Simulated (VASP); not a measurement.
Computed with PBEsol GGA, VASP's PBE PAW potentials (set 64) (plane waves; VASP).

A VASP calculation is set up with these files.

INCAR:
```
SYSTEM  =  NiO
PREC  =  Accurate; ENCUT  =  520; LREAL  =  .FALSE.
LASPH  =  .TRUE.; ICHARG  =  11
EDIFF  =  1E-7; NELM  =  100; ALGO  =  Normal
LMAXMIX  =  4
ISMEAR  =  0; SIGMA  =  0.05
GGA  =  PS
LWAVE  =  .FALSE.; LCHARG  =  .FALSE.; LORBIT  =  11
```

**KPOINTS**
```
k-points along high-symmetry lines
15
Line-mode
Reciprocal
  0.000000   0.000000   0.000000 ! GAMMA
  0.000000   0.500000   0.000000 ! X

  0.000000   0.500000   0.000000 ! X
  0.500000   0.500000   0.000000 ! M

  0.500000   0.500000   0.000000 ! M
  0.000000   0.000000   0.000000 ! GAMMA

  0.000000   0.000000   0.000000 ! GAMMA
  0.500000   0.500000   0.500000 ! R

  0.500000   0.500000   0.500000 ! R
  0.000000   0.500000   0.000000 ! X

  0.500000   0.500000   0.500000 ! R
  0.500000   0.500000   0.000000 ! M
```

**POSCAR**
```
NiO
1
    2.5400339829     0.0000000000     0.0000000000
   -0.0000000000     2.5400339829    -0.0000000000
    0.0000000000    -0.0000000000     2.5400339829
Ni O
1 1
Direct
  0.0000000000   0.0000000000   0.0000000000
  0.5000000000   0.5000000000   0.5000000000
```

POTCAR, in this order: Ni O (PBE.64 set). Program: vasp_std. Read from the step before: CHGCAR.

The resulting files:

OUTCAR:
```
 ion  position               nearest neighbor table
   1  0.000  0.000  0.000-   2 2.20   2 2.20   2 2.20   2 2.20   2 2.20   2 2.20   2 2.20   2 2.20
  LATTYP: Found a simple cubic cell.
 ALAT       =     2.5400339829
 Subroutine PRICEL returns:
 Original cell was already a primitive cell.
 Subroutine GETGRP returns: Found 48 space group operations
The static configuration has the point symmetry O_h .
The dynamic configuration has the point symmetry O_h .
 Subroutine INISYM returns: Found 48 space group operations
   k-points           NKPTS =     90   k-points in BZ     NKDIM =     90   number of bands    NBANDS=     12
   number of dos      NEDOS =    301   number of ions     NIONS =      2
   total plane-waves  NPLWV =   8000
   dimension x,y,z NGX =    20 NGY =   20 NGZ =   20
   dimension x,y,z NGXF=    40 NGYF=   40 NGZF=   40
   ions per type =               1   1
   PREC   = accura    normal or accurate (medium, high low for compatibility)
   ISTART =      0    job   : 0-new  1-cont  2-samecut
   ICHARG =     11    charge: 1-file 2-atom 10-const
   ISPIN  =      1    spin polarized calculation?
   LNONCOLLINEAR =      F non collinear calculations
   LSORBIT =      F    spin-orbit coupling
   INIWAV =      1    electr: 0-lowe 1-rand  2-diag
   ENCUT  =  520.0 eV  38.22 Ry    6.18 a.u.   4.72  4.72  4.72*2*pi/ulx,y,z
   NELM   =    100;   NELMIN=  2; NELMDL= -5     # of ELM steps
...
```

### OSZICAR
```
       N       E                     dE             d eps       ncg     rms          rms(c)
DAV:   1     0.833488452891E+02    0.83349E+02   -0.82494E+03  2208   0.181E+03
DAV:   2    -0.560159268242E+01   -0.88950E+02   -0.80584E+02  2320   0.301E+02
DAV:   3    -0.105214174848E+02   -0.49198E+01   -0.47231E+01  2320   0.791E+01
DAV:   4    -0.105804294353E+02   -0.59012E-01   -0.58939E-01  2372   0.826E+00
DAV:   5    -0.105816614048E+02   -0.12320E-02   -0.12319E-02  2348   0.121E+00
DAV:   6    -0.105817161651E+02   -0.54760E-04   -0.54761E-04  2884   0.211E-01
DAV:   7    -0.105817171313E+02   -0.96621E-06   -0.96641E-06  2416   0.225E-02
DAV:   8    -0.105817171730E+02   -0.41644E-07   -0.41469E-07  1800   0.341E-03
   1 F= -.10581717E+02 E0= -.10580734E+02  d E =-.196640E-02
```

**OUTCAR**
```
 val. band max:        9.0697287365   @ k =   0.2857   0.2857   0.0000

 cond. band min:       9.0863847385   @ k =   0.2143   0.2143   0.0000



 k-point     1 :       0.0000    0.0000    0.0000
  band No.  band energies     occupation
      1     -11.8936      2.00000
      2       5.7668      2.00000
      3       5.7668      2.00000
      4       6.0989      2.00000
      5       6.0989      2.00000
      6       6.0989      2.00000
      7       8.1265      2.00000
      8       8.1265      2.00000
      9       8.1265      2.00000
     10      10.4323      0.00000
     11      25.2537      0.00000
     12      25.2537      0.00000

 k-point     2 :       0.0000    0.0357    0.0000
  band No.  band energies     occupation
      1     -11.8784      2.00000
      2       5.5643      2.00000
      3       5.7718      2.00000
      4       6.0770      2.00000
      5       6.0770      2.00000
      6       6.2106      2.00000
      7       8.1276      2.00000
      8       8.1528      2.00000
      9       8.1528      2.00000
     10      10.5279      0.00000
     11      25.1763      0.00000
     12      25.2602      0.00000

 k-point     3 :       0.0000    0.0714    0.0000
  band No.  band energies     occupation
      1     -11.8330      2.00000
      2       5.1565      2.00000
      3       5.7866      2.00000
      4       6.0153      2.00000
      5       6.0153      2.00000
      6       6.3725      2.00000
      7       8.1309      2.00000
      8       8.2280      2.00000
      9       8.2280      2.00000
     10      10.7891      0.00000
     11      24.9494      0.00000
     12      25.2799      0.00000

 k-point     4 :       0.0000    0.1071    0.0000
  band No.  band energies     occupation
      1     -11.7588      2.00000
      2       4.6430      2.00000
      3       5.8106      2.00000
      4       5.9233      2.00000
      5       5.9233      2.00000
      6       6.5412      2.00000
      7       8.1363      2.00000
...
```

The density is held fixed in this step, so its total energy and stress have no physical meaning. The result is a metal: bands cross the Fermi level, and the small distance between the printed band maximum and minimum comes from the spacing of the k-points, not from a gap.

The structure was generated: NiO was put into the CsCl type type (Pm-3m), which need not be its known phase. It was relaxed first, which changed the volume by +9 %. The run is not spin-polarised, so no magnetic state was tried.
